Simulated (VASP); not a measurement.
```
CELL_PARAMETERS angstrom
      1.98564    -3.43924     0.05159
      1.98564     3.43924    -0.05159
      0.00000    -0.07742     5.16129
ATOMIC_POSITIONS crystal
  Ni 0.00000 0.00000 0.50000
  Ni 0.00000 0.00000 0.00000
  Sb 0.33333 0.66667 0.25000
  Sb 0.66667 0.33333 0.75000
```

Level of theory: PBE GGA, VASP's PBE PAW potentials (set 64) (plane waves; VASP). Run with 480 eV cut-off, 8×8×6 Γ-centred mesh, first-order Methfessel-Paxton smearing of 0.10 eV, potentials Ni Sb.

Q: Give the stress tensor in GPa (positive for a compressed cell).

A: 
```
0.17  0.00  0.00
0.00  0.34  1.89
0.00  1.89  0.32
```
The pressure is its mean diagonal, 0.28 GPa.

The compound is NiSb in the NiAs type structure. This cell was strained or had an atom moved on purpose. The run is not spin-polarised, so no magnetic state was tried.
